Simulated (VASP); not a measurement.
# BaSr3 (Fm-3m) in VASP: notebook, part 3 of 3

VASP 6.6.1. Earlier steps stand in the parts before.

### Step 6. Relaxation of cell and atoms, PBEsol

This run uses another cell than the first one, of 79.83 Å³/atom.

Contents of INCAR:

```
SYSTEM = BaSr3
  ALGO = Normal
  EDIFF = 1E-7
  EDIFFG = -0.02
  ENCUT = 500
  GGA = PS
  GGA_COMPAT = .FALSE.
  IBRION = 2
  ISIF = 3
  ISMEAR = -1
  LASPH = .TRUE.
  LCHARG = .FALSE.
  LREAL = .FALSE.
  LWAVE = .FALSE.
  NELM = 120
  NELMIN = 4
  NSW = 80
  PREC = Accurate
  SIGMA = 0.1
```

Contents of KPOINTS:

```
k-points
0
G
  4 4 4
  0 0 0
```

Contents of POSCAR:

```
BaSr3
1.0
    0.0000000000      5.4250000000      5.4250000000
    5.4250000000      0.0000000000      5.4250000000
    5.4250000000      5.4250000000      0.0000000000
Ba Sr
1 3
Direct
    0.0000000000      0.0000000000      0.0000000000
    0.5000000000      0.5000000000      0.5000000000
    0.2500000000      0.2500000000      0.2500000000
    0.7500000000      0.7500000000      0.7500000000
```

Potentials or basis: VASP PAW PBE potentials, release 64 (Ba_sv, Sr_sv).

On the command line:

```console
> cat potpaw_PBE.64/Ba_sv/POTCAR potpaw_PBE.64/Sr_sv/POTCAR > POTCAR
> mpirun -np 1 vasp_std > vasp.out
```

OUTCAR:

```text
SYSTEM = BaSr3
   EDIFF = 1E-7
   EDIFFG = -0.02
   ENCUT = 500
   GGA = PS
   IBRION = 2
   ISIF = 3
   ISMEAR = -1
   LASPH = .TRUE.
   LREAL = .FALSE.
   NELM = 120
   NELMIN = 4
   NSW = 80
   PREC = Accurate

 ion  position               nearest neighbor table
   1  0.000  0.000  0.000-   4 4.70   4 4.70   4 4.70   3 4.70   3 4.70   3 4.70   4 4.70   3 4.70

   2  0.500  0.500  0.500-   3 4.70   3 4.70   3 4.70   4 4.70   4 4.70   4 4.70   4 4.70   3 4.70

   3  0.250  0.250  0.250-   1 4.70   1 4.70   1 4.70   2 4.70   2 4.70   2 4.70   2 4.70   1 4.70

   4  0.750  0.750  0.750-   2 4.70   2 4.70   2 4.70   1 4.70   1 4.70   1 4.70   2 4.70   1 4.70

  LATTYP: Found a face centered cubic cell.
 ALAT       =    10.8500000000

  Lattice vectors:

 A1 = (   0.0000000000,   5.4250000000,   5.4250000000)
 A2 = (   5.4250000000,   0.0000000000,   5.4250000000)
 A3 = (   5.4250000000,   5.4250000000,   0.0000000000)

Analysis of symmetry for initial positions (statically):
=====================================================================
 Subroutine PRICEL returns:
 Original cell was already a primitive cell.

[... 142 lines left out ...]
  volume of cell :      319.32
 maximum number of plane-waves:      8144
   NGX = 27   NGY = 27   NGZ = 27

--------------------------------------- Ionic step        1  -------------------------------------------

 number of electron      40.0000001 magnetization

 Free energy of the ion-electron system (eV)
  ---------------------------------------------------
  ext. energy  EPLUGINS =         0.00000000
  ---------------------------------------------------
  free energy    TOTEN  =        -6.67263703 eV

  energy without entropy =       -6.41504635  energy(sigma->0) =       -6.54384169

------------------------ aborting loop because EDIFF is reached ----------------------------------------

  FORCE on cell =-STRESS in cart. coord.  units (eV):
  Direction    XX          YY          ZZ          XY          YZ          ZX
  --------------------------------------------------------------------------------------
  -------------------------------------------------------------------------------------
  Total       -4.7324994     -4.7324994     -4.7324994     -0.0000000     -0.0000000      0.0000000
  in kB      -23.7449864    -23.7449864    -23.7449864     -0.0000000     -0.0000000      0.0000000
  external PRESSURE =     -23.7449864 kB  Pullay stress =       0.0000000 kB
[... 139 lines left out ...]
--------------------------------------- Ionic step        5  -------------------------------------------

 number of electron      40.0000001 magnetization

 Free energy of the ion-electron system (eV)
  ---------------------------------------------------
  ext. energy  EPLUGINS =         0.00000000
  ---------------------------------------------------
  free energy    TOTEN  =        -7.75162679 eV

  energy without entropy =       -7.57688677  energy(sigma->0) =       -7.66425678

 E-fermi :   1.7355     XC(G=0):  -7.6788

 val. band max:        1.7242354389   @ k =   0.5000   0.0000   0.0000
 cond. band min:       1.7409008058   @ k =  -0.2500   0.2500   0.0000
 fundamental gap:      0.0166653669
 Fermi energy:         1.7354810197

 k-point     1 :       0.0000    0.0000    0.0000
  band No.  band energies     occupation
      1     -34.6531      2.00000
      2     -34.6441      2.00000
      3     -34.6245      2.00000
      4     -26.9018      2.00000
      5     -16.6992      2.00000
      6     -16.6992      2.00000
[... 236 lines left out ...]
  FREE ENERGIE OF THE ION-ELECTRON SYSTEM (eV)
  ---------------------------------------------------
  free  energy   TOTEN  =        -7.7516267944 eV

  energy  without entropy=       -7.5768867750  energy(sigma->0) =       -7.66425678

 reached required accuracy - stopping structural energy minimisation
```

CONTCAR:

```text
BaSr3
   1.00000000000000
    -0.0000000000000000    4.7345781169640357    4.7345781169640357
     4.7345781169640357   -0.0000000000000000    4.7345781169640357
     4.7345781169640357    4.7345781169640357   -0.0000000000000000
  Ba              Sr
     1     3
Direct
     0.0000000000000000    0.0000000000000000    0.0000000000000000
     0.5000000000000000    0.5000000000000000    0.5000000000000000
     0.2500000000000000    0.2500000000000000    0.2500000000000000
     0.7500000000000000    0.7500000000000000    0.7500000000000000

  0.00000000E+00  0.00000000E+00  0.00000000E+00
  0.00000000E+00  0.00000000E+00  0.00000000E+00
  0.00000000E+00  0.00000000E+00  0.00000000E+00
  0.00000000E+00  0.00000000E+00  0.00000000E+00
```

It took 8.4 min on 1 thread of Intel Xeon Platinum 8488C (Sapphire Rapids), shared host; peak memory 0.47 GiB.

Results:

```
Free energy                           : -7.7516 eV
Relaxed volume                        : 53.07 Å³/atom
Relaxed cell                          : a = 6.696 Å, b = 6.696 Å, c = 6.696 Å, α = 60.00°, β = 60.00°, γ = 60.00°
Space group after relaxing (to 0.1 Å) : Fm-3m (No. 225)
Energy gained by relaxing             : 269.7 meV/atom
Ionic steps                           : 5
Pressure after relaxing               : 0.0 GPa
Band gap on the k mesh                : zero (bands 20 and 21 overlap by 0.17 eV)
```

The path:
```
step  energy change (eV)  largest force (eV/Å)  pressure (GPa)  volume (Å³)
   1              0.0000                0.0000           -2.37       319.32
   2             -0.6960                0.0000           -1.85       267.71
   3             -1.0458                0.0000           -0.70       226.42
   4             -1.0765                0.0000            0.22       208.35
   5             -1.0790                0.0000           -0.01       212.26
```

Final structure:
```
Ba Sr
1.0
     0.00000    4.73458    4.73458
     4.73458    0.00000    4.73458
     4.73458    4.73458    0.00000
Ba Sr
1 3
Direct
  0.00000 0.00000 0.00000
  0.50000 0.50000 0.50000
  0.25000 0.25000 0.25000
  0.75000 0.75000 0.75000
```

Levels at points of the mesh, in eV from the Fermi level:
| k point | band 16 | band 17 | band 18 | band 19 | band 20 | band 21 | band 22 | band 23 | band 24 |
| --- | --- | --- | --- | --- | --- | --- | --- | --- | --- |
| (0.00, 0.00, 0.00) | -13.84 | -3.50 | -0.34 | -0.34 | 0.17 | 0.17 | 0.17 | 0.68 | 0.68 |
| (0.50, 0.00, 0.00) | -13.84 | -1.98 | -1.93 | -0.01 | -0.01 | 0.45 | 0.45 | 0.61 | 0.63 |
| (0.50, 0.50, 0.00) | -13.84 | -1.63 | -1.48 | -1.18 | -0.74 | 0.62 | 0.62 | 1.00 | 1.04 |

Caveat: the volume moved by over 15 % at a fixed basis, so the end points are rough; the PAW data sets were made with another functional, which shifts forces and pressure a little; spin-orbit coupling is left out, which moves the levels of the heavy elements.

### Step 7. Summary

```tsv
task	cell	k mesh	cutoff (eV)	gap on the mesh (eV)	pressure (GPa)
single point	a = 6.663 Å, angles 60.0°, 4 atoms	5 × 5 × 5	520	none	0.2
single point	a = 6.685 Å, angles 60.0°, 4 atoms	5 × 5 × 5	520	none	0.1
single point	a = 6.707 Å, angles 60.0°, 4 atoms	5 × 5 × 5	520	none	0.0
single point	a = 6.685 Å, angles 60.0°, 4 atoms	4 × 4 × 4	500	none	0.0
relaxation of cell and atoms	relaxed from a = 7.672 Å, angles 60.0°, 4 atoms	4 × 4 × 4	500	none	0.0
```

Alike in all rows: level PBEsol; potentials or basis VASP PAW PBE potentials, release 64 (Ba_sv, Sr_sv); no spin polarisation; smearing fermi-dirac 0.1 eV.

Caveats: the PAW data sets were made with another functional, which shifts forces and pressure a little; spin-orbit coupling is left out, which moves the levels of the heavy elements; the volume moved by over 15 % at a fixed basis, so the end points are rough (at least some runs).

Absolute energies hang on the potentials; compare differences alone.

The gap in the log of VASP goes by the Fermi energy; the results here count the filled bands.